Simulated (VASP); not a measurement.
# NaCuI2 (CuAu-ordered zincblende type (invented)) in VASP: a series of runs

NaCuI2 (CuAu-ordered zincblende type (invented)) is run at these levels: PBEsol; tasks: single point, relaxation of cell and atoms.

Everything below comes from runs of VASP 6.6.1. Logs are shortened: lines on timing, memory, paths and dates and some standing lists are left out, and cuts for length are marked.

### Step 1. The cell of the first run

Symmetry: P-4m2, No. 115, tetragonal system. The conventional cell has a = 4.386 Å, b = 4.386 Å, c = 6.961 Å, α = 90.00°, β = 90.00°, γ = 90.00°. Within 4.0 Å of Na (site symmetry -4m2) lie 4 I at 3.02 Å. Within 3.4 Å of Cu (site symmetry -4m2) lie 4 I at 2.60 Å. Within 3.4 Å of I (site symmetry 2mm) lie 2 Cu at 2.60 Å and 2 Na at 3.02 Å.

### Step 2. Single point, PBEsol

INCAR reads:

```
PREC     = Accurate       # precision mode
ENCUT    = 520            # plane-wave cutoff, eV
EDIFF    = 1E-6           # SCF threshold, eV
ISMEAR   = 0              # smearing method
SIGMA    = 0.01           # smearing width, eV
LREAL    = False          # projectors in reciprocal space
LASPH    = True           # aspherical terms in the spheres
NELM     = 60             # most SCF steps
ALGO     = Normal         # electronic algorithm
ISIF     = 2              # what is computed and relaxed
LWAVE    = False          # write WAVECAR
LCHARG   = True           # write CHGCAR
GGA      = PS             # functional
LELF     = True           # ELF
LVHAR    = True         
NBANDS   = 24             # bands
```

KPOINTS reads:

```
Automatic mesh
0
Gamma
  6 6 4
```

POSCAR reads:

```
NaCuI2
1.0
    4.3857668084      0.0000000000      0.0000000000
    0.0000000000      4.3857668084      0.0000000000
    0.0000000000      0.0000000000      6.9611885843
Na Cu I
1 1 2
Direct
    0.0000000000      0.0000000000      0.0000000000
    0.5000000000      0.5000000000      0.5000000000
    0.0000000000      0.5000000000      0.2991321932
    0.5000000000      0.0000000000      0.7008678068
```

Potentials or basis: VASP PAW PBE potentials, release 64 (Na_pv, Cu, I).

Started as:

```sh
> cat potpaw_PBE.64/Na_pv/POTCAR potpaw_PBE.64/Cu/POTCAR potpaw_PBE.64/I/POTCAR > POTCAR
> mpirun -np 1 vasp_std > vasp.out
```

OUTCAR:

```text
PREC = Accurate
   ENCUT = 520
   EDIFF = 1E-6
   ISMEAR = 0
   LREAL = False
   LASPH = True
   NELM = 60
   ISIF = 2
   GGA = PS

 ion  position               nearest neighbor table
   1  0.000  0.000  0.000-   3 3.02   4 3.02   3 3.02   4 3.02
   2  0.500  0.500  0.500-   3 2.60   4 2.60   4 2.60   3 2.60
   3  0.000  0.500  0.299-   2 2.60   2 2.60   1 3.02   1 3.02
   4  0.500  0.000  0.701-   2 2.60   2 2.60   1 3.02   1 3.02

  LATTYP: Found a simple tetragonal cell.
 ALAT       =     4.3857668084
 C/A-ratio  =     1.5872226884

  Lattice vectors:

 A1 = (   4.3857668084,   0.0000000000,   0.0000000000)
 A2 = (   0.0000000000,   4.3857668084,   0.0000000000)
 A3 = (   0.0000000000,   0.0000000000,   6.9611885843)

Analysis of symmetry for initial positions (statically):
=====================================================================
 Subroutine PRICEL returns:
 Original cell was already a primitive cell.

 Routine SETGRP: Setting up the symmetry group for a
 simple tetragonal supercell.

 Subroutine GETGRP returns: Found  8 space group operations
 (whereof  8 operations were pure point group operations)
 out of a pool of 16 trial point group operations.

The static configuration has the point symmetry D_2d.

Analysis of symmetry for dynamics (positions and initial velocities):
=====================================================================
 Subroutine PRICEL returns:
 Original cell was already a primitive cell.

 Routine SETGRP: Setting up the symmetry group for a
 simple tetragonal supercell.

 Subroutine GETGRP returns: Found  8 space group operations
 (whereof  8 operations were pure point group operations)
 out of a pool of 16 trial point group operations.

The dynamic configuration has the point symmetry D_2d.

 Subroutine INISYM returns: Found  8 space group operations
 (whereof  8 operations are pure point group operations),
 and found     1 'primitive' translations

----------------------------------------------------------------------------------------

                                     Primitive cell

  volume of cell :     133.8981

  direct lattice vectors                    reciprocal lattice vectors
     4.385766808  0.000000000  0.000000000     0.228010299  0.000000000  0.000000000
     0.000000000  4.385766808  0.000000000     0.000000000  0.228010299  0.000000000
     0.000000000  0.000000000  6.961188584     0.000000000  0.000000000  0.143653629

  length of vectors
     4.385766808  4.385766808  6.961188584     0.228010299  0.228010299  0.143653629

  position of ions in fractional coordinates (direct lattice)
     0.000000000  0.000000000  0.000000000
     0.500000000  0.500000000  0.500000000
     0.000000000  0.500000000  0.299132193
     0.500000000  0.000000000  0.700867807

  ion indices of the primitive-cell ions
   primitive index   ion index
                 1           1
                 2           2
                 3           3
                 4           4

----------------------------------------------------------------------------------------

 KPOINTS: Automatic mesh

Automatic generation of k-mesh.
 Grid dimensions read from file:
 generate k-points for:    6    6    4

 Generating k-lattice:

  Cartesian coordinates                     Fractional coordinates (reciprocal lattice)
     0.038001716  0.000000000  0.000000000     0.166666667  0.000000000  0.000000000
     0.000000000  0.038001716  0.000000000     0.000000000  0.166666667  0.000000000
     0.000000000  0.000000000  0.035913407     0.000000000  0.000000000  0.250000000

  Length of vectors
     0.038001716  0.038001716  0.035913407

  Shift w.r.t. Gamma in fractional coordinates (k-lattice)
     0.000000000  0.000000000  0.000000000

 Subroutine IBZKPT returns following result:
 ===========================================

 Found     30 irreducible k-points:

 Following reciprocal coordinates:
            Coordinates               Weight
  0.000000  0.000000  0.000000      1.000000
  0.166667  0.000000  0.000000      4.000000
  0.333333  0.000000  0.000000      4.000000
  0.500000  0.000000  0.000000      2.000000
  0.166667  0.166667  0.000000      4.000000
  0.333333  0.166667  0.000000      8.000000
[... 16 lines left out ...]
  0.333333  0.000000  0.500000      4.000000
  0.500000  0.000000  0.500000      2.000000
 [... further k-points ...]
   k-points           NKPTS =     30   k-points in BZ     NKDIM =     30   number of bands    NBANDS=     24
   number of dos      NEDOS =    301   number of ions     NIONS =      4
   total plane-waves  NPLWV =  69984
   dimension x,y,z NGX =    36 NGY =   36 NGZ =   54
   dimension x,y,z NGXF=    72 NGYF=   72 NGZF=  108
   ions per type =               1   1   2
   NGX,Y,Z   is equivalent  to a cutoff of  13.65, 13.65, 12.90 a.u.
   NGXF,Y,Z  is equivalent  to a cutoff of  27.29, 27.29, 25.79 a.u.
 SYSTEM =  unknown system
   PREC   = accura    normal or accurate (medium, high low for compatibility)
   ISTART =      0    job   : 0-new  1-cont  2-samecut
   ICHARG =      2    charge: 1-file 2-atom 10-const
   ISPIN  =      1    spin polarized calculation?
   LNONCOLLINEAR =      F non collinear calculations
   LSORBIT =      F    spin-orbit coupling
   LASPH  =      T    aspherical Exc in radial PAW
   ENCUT  =  520.0 eV  38.22 Ry    6.18 a.u.   8.15  8.15 12.94*2*pi/ulx,y,z
   NELM   =     60;   NELMIN=  2; NELMDL= -5     # of ELM steps
   EDIFF  = 0.1E-05   stopping-criterion for ELM
   LREAL  =      F    real-space projection
   EDIFFG = 0.1E-04   stopping-criterion for IOM
   NSW    =      0    number of steps for IOM
   IBRION =     -1    ionic relax: 0-MD 1-quasi-New 2-CG
   NFREE  =      0    steps in history (QN), initial steepest desc. (CG)
   ISIF   =      2    stress and relaxation
   ISYM   =      2    0-nonsym 1-usesym 2-fastsym
   POTIM  = 0.5000    time-step for ionic-motion
   TEBEG  =    0.0;   TEEND  =   0.0 temperature during run
   PSTRESS=    0.0 pullay stress
   NELECT =      32.0000    total number of electrons
   NUPDOWN=      -1.0000    fix difference up-down
   EMIN   =  10.00;   EMAX   =-10.00  energy-range for DOS
   EFERMI =   0.00;   METHOD = LEGACY
   ISMEAR =     0;   SIGMA  =   0.01  broadening in eV -4-tet -1-fermi 0-gaus
   EFERMI_NEDOS =   21; number of points for ismear=-14 and -15
   IALGO  =     38    algorithm
   IMIX   =      4    mixing-type and parameters
     AMIX     =   0.40;   BMIX     =  1.00
     AMIX_MAG =   1.60;   BMIX_MAG =  1.00
  volume/ion in A,a.u.               =      33.47       225.90
  Fermi-wavevector in a.u.,A,eV,Ry     =   1.015937  1.919842 14.042947  1.032127
  Thomas-Fermi vector in A             =   2.149251
   LORBIT       =      0    0 simple, 1 ext, 2 COOP (PROOUT), +10 PAW based schemes
   GGA     = PS    functional components
   LHFCALC =     F    Hartree Fock is set to
   AEXX    =    0.0000 exact exchange contribution
   IVDW    =     0    specifies the selected vdW correction
   LEPSILON=     F    determine dielectric tensor
   LRPA    =     F    only Hartree local field effects (RPA)
 non-spin polarized calculation
 Gauss-broadening in eV      SIGMA  =   0.01
  energy-cutoff  :      520.00
  volume of cell :      133.90
 maximum number of plane-waves:      3632
 NGX is ok and might be reduce to    36
   NGX = 17   NGY = 17   NGZ = 25

 number of electron      32.0000010 magnetization

 Free energy of the ion-electron system (eV)
  ---------------------------------------------------
  ext. energy  EPLUGINS =         0.00000000
  ---------------------------------------------------
  free energy    TOTEN  =       -11.66666312 eV

  energy without entropy =      -11.66666312  energy(sigma->0) =      -11.66666312

 E-fermi :   2.3819     XC(G=0):  -7.9391

 val. band max:        2.3252035854   @ k =   0.0000   0.0000   0.0000
 cond. band min:       3.9881398169   @ k =   0.0000   0.0000   0.0000
 fundamental gap:      1.6629362315
 Fermi energy:         2.3819470873

 k-point     1 :       0.0000    0.0000    0.0000
  band No.  band energies     occupation
      1     -21.3636      2.00000
      2     -21.3636      2.00000
      3     -21.3368      2.00000
      4     -10.6523      2.00000
      5     -10.1038      2.00000
      6      -1.8539      2.00000
[... 16 lines left out ...]
     23       9.1435      0.00000
     24      11.4659      0.00000

 k-point     2 :       0.1667    0.0000    0.0000
  band No.  band energies     occupation
      1     -21.3648      2.00000
      2     -21.3636      2.00000
      3     -21.3366      2.00000
      4     -10.5832      2.00000
      5     -10.1007      2.00000
      6      -1.7915      2.00000
[... 16 lines left out ...]
     23       9.3894      0.00000
     24      10.7850      0.00000

 k-point     3 :       0.3333    0.0000    0.0000
  band No.  band energies     occupation
      1     -21.3671      2.00000
      2     -21.3634      2.00000
      3     -21.3360      2.00000
      4     -10.4131      2.00000
      5     -10.1221      2.00000
      6      -1.9774      2.00000
[... 16 lines left out ...]
     23       9.4367      0.00000
     24      10.1522      0.00000
[... 514 lines left out ...]
 k-point    23 :       0.3333    0.0000    0.5000
  band No.  band energies     occupation
      1     -21.3671      2.00000
      2     -21.3634      2.00000
      3     -21.3360      2.00000
      4     -10.3814      2.00000
      5     -10.1546      2.00000
      6      -2.0948      2.00000
[... 16 lines left out ...]
     23       9.4893      0.00000
     24       9.5817      0.00000

 k-point    24 :       0.5000    0.0000    0.5000
  band No.  band energies     occupation
      1     -21.3682      2.00000
      2     -21.3634      2.00000
      3     -21.3358      2.00000
      4     -10.2578      2.00000
      5     -10.1971      2.00000
      6      -2.3451      2.00000
[... 16 lines left out ...]
     23       9.4889      0.00000
     24       9.4983      0.00000

 [... further k-points ...]

------------------------ aborting loop because EDIFF is reached ----------------------------------------

  FORCE on cell =-STRESS in cart. coord.  units (eV):
  Direction    XX          YY          ZZ          XY          YZ          ZX
  --------------------------------------------------------------------------------------
  -------------------------------------------------------------------------------------
  Total        0.0296825      0.0296825      0.0367911      0.0000000      0.0000000     -0.0000000
  in kB        0.3551704      0.3551704      0.4402288      0.0000000      0.0000000     -0.0000000
  external PRESSURE =       0.3835232 kB  Pullay stress =       0.0000000 kB

 VOLUME and BASIS-vectors are now :
 -----------------------------------------------------------------------------
  energy-cutoff  :      520.00
  volume of cell :      133.90
      direct lattice vectors                 reciprocal lattice vectors
     4.385766808  0.000000000  0.000000000     0.228010299  0.000000000  0.000000000
     0.000000000  4.385766808  0.000000000     0.000000000  0.228010299  0.000000000
     0.000000000  0.000000000  6.961188584     0.000000000  0.000000000  0.143653629

 POSITION                                       TOTAL-FORCE (eV/Angst)
 -----------------------------------------------------------------------------------
      0.00000      0.00000      0.00000         0.000000      0.000000      0.000000
      2.19288      2.19288      3.48059        -0.000000      0.000000      0.000000
      0.00000      2.19288      2.08232        -0.000000     -0.000000     -0.004417
      2.19288      0.00000      4.87887        -0.000000      0.000000      0.004417
 -----------------------------------------------------------------------------------
    total drift:                                0.000000      0.000000      0.000000

  FREE ENERGIE OF THE ION-ELECTRON SYSTEM (eV)
  ---------------------------------------------------
  free  energy   TOTEN  =       -11.6666631236 eV

  energy  without entropy=      -11.6666631236  energy(sigma->0) =      -11.66666312
```

Wall time 76 s (1 thread of Intel Xeon 6975P-C (Granite Rapids), shared host); peak memory 0.3 GiB.

What came out:

```
Free energy            : -11.6667 eV
Pressure               : 0.0 GPa
Largest force          : 0.004 eV/Å
Band gap on the k mesh : 1.66 eV, direct
```

Forces in eV/Å, atoms in the order of the input:
```
Na   0.000  0.000  0.000
Cu   0.000  0.000  0.000
I    0.000  0.000 -0.004
I    0.000  0.000  0.004
```

Caveat: the PAW data sets were made with another functional, which shifts forces and pressure a little; spin-orbit coupling is left out, which moves the levels of the heavy elements.

(Part 1 of 2 ends here.)
